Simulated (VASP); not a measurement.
VASP runs on TaN (space group P-62m) share one base input (PBEsol GGA, plane waves, VASP's PBE PAW potentials (set 64)) and change the settings named in each case.

**POSCAR**
```
TaN
5.276210
  1.0000000000   0.0000000000   0.0000000000
 -0.5000000000   0.8660254236   0.0000000000
  0.0000000000   0.0000000000   0.5596141928
Ta N
3 3
Direct
  0.0000000000   0.0000000000   0.0000000000
  0.3333330000   0.6666670000   0.5000000000
  0.6666670000   0.3333330000   0.5000000000
  0.3923900000   0.0000000000   0.0000000000
  0.6076100000   0.6076100000   0.0000000000
  0.0000000000   0.3923900000   0.0000000000
```

File KPOINTS:
```
K-points
0
G
  7 7 11
```

**INCAR**
```
# general
SYSTEM   =  TaN
PREC     =  Accurate
ENCUT    =  400   # plane-wave cut-off (eV)
LREAL    =  F
LASPH    =  T   # aspherical one-centre terms

# electronic loop
EDIFF    =  1E-6   # SCF stop (eV)
NELM     =  100
ALGO     =  Normal   # blocked Davidson
LMAXMIX  =  6   # l cut-off of mixed one-centre charges

# smearing
ISMEAR   =  -1
SIGMA    =  0.136   # width (eV)

# functional
GGA      =  PS   # PBEsol

# ions
ISIF     =  2   # forces and stress, cell fixed

# output
LWAVE    =  F
LCHARG   =  F
```

POTCAR, in this order: Ta_pv N (PBE.64 set). Program: vasp_std.

| change | E(σ→0) (eV/atom) | pressure (GPa) | largest force (eV/Å) | −TS (eV) |
|---|---|---|---|---|
| base run | -11.8772 | -19.01 | 0.128 | -0.0452 |
| GGA removed, POTCAR Ta_pv N (LDA.64 set) | -12.3028 | ? | ? | ? |
| GGA_COMPAT = .FALSE., LNONCOLLINEAR = .TRUE., LSORBIT = .TRUE., MAGMOM = 0.0 0.0 0.0 0.0 0.0 0.0 0.0 0.0 0.0 0.0 0.0 0.0 0.0 0.0 0.0 0.0 0.0 0.0, program vasp_ncl | -12.2099 | -18.70 | 0.143 | -0.0472 |
| KPOINTS 2×2×2 Γ-centred mesh | -12.0173 | -21.65 | 0.212 | -0.0150 |
| LDAU = .TRUE., LDAUJ = 0 0, LDAUL = 2 -1, LDAUTYPE = 2, LDAUU = 8.0 0 | -8.4430 | ? | ? | ? |

Problem. Some entries are withheld; supply them.

Solution. 
- GGA removed, POTCAR Ta_pv N (LDA.64 set), pressure (GPa): -23.99
- GGA removed, POTCAR Ta_pv N (LDA.64 set), largest force (eV/Å): 0.186
- GGA removed, POTCAR Ta_pv N (LDA.64 set), −TS (eV): -0.0461
- LDAU = .TRUE., LDAUJ = 0 0, LDAUL = 2 -1, LDAUTYPE = 2, LDAUU = 8.0 0, pressure (GPa): 4.00
- LDAU = .TRUE., LDAUJ = 0 0, LDAUL = 2 -1, LDAUTYPE = 2, LDAUU = 8.0 0, largest force (eV/Å): 0.320
- LDAU = .TRUE., LDAUJ = 0 0, LDAUL = 2 -1, LDAUTYPE = 2, LDAUU = 8.0 0, −TS (eV): -0.0374

Energies of different potentials or functionals have different zeros.  Unless said otherwise, spin-orbit coupling is left out, though it shifts the bands of the heavy elements here. At 400 eV the pressure can carry a Pulay error.

Left out are runs that ran out of time, are held back, or changed the cell or the kind of run, fixed moments of cells without a moment, rows past the twelfth, gaps on odd meshes, pressures of charged cells and columns that move by less than the noise.

The structure comes from a computed database's TaN entry; how it stands against other phases isn't given here. The cell was not relaxed at this level, forces remain on its atoms, its lattice was scaled by up to 2.5 %.
